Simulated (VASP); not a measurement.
A 63-atom supercell of GaAs (zinc blende) holds Ga vacancy in charge state +0. It is relaxed twice, with the total moment held at 1 and at 3 μB. All values below come from HSE06 screened hybrid, VASP's PBE PAW potentials (set 64) (plane waves; VASP). Run with PREC = Normal, LREAL = Auto, ISYM = 0, EDIFF = 1E-5, 400 eV cut-off, 1×1×1 Γ-centred mesh, Gaussian smearing of 0.050 eV, potentials Ga As.

The supercell is sampled at Γ alone, which is coarse: total energies, pressure and levels can be off, energies of defects by several tenths of an eV.

**Question.** Which spin state lies lower, and by how much?

**Answer.** The state with 3 μB lies lower, by 0.17 eV.

The cell is a supercell with a defect, built from GaAs (zinc blende). The cell and the atomic positions of each spin state come from PBE relaxations; the HSE06 energies are single points on these geometries.
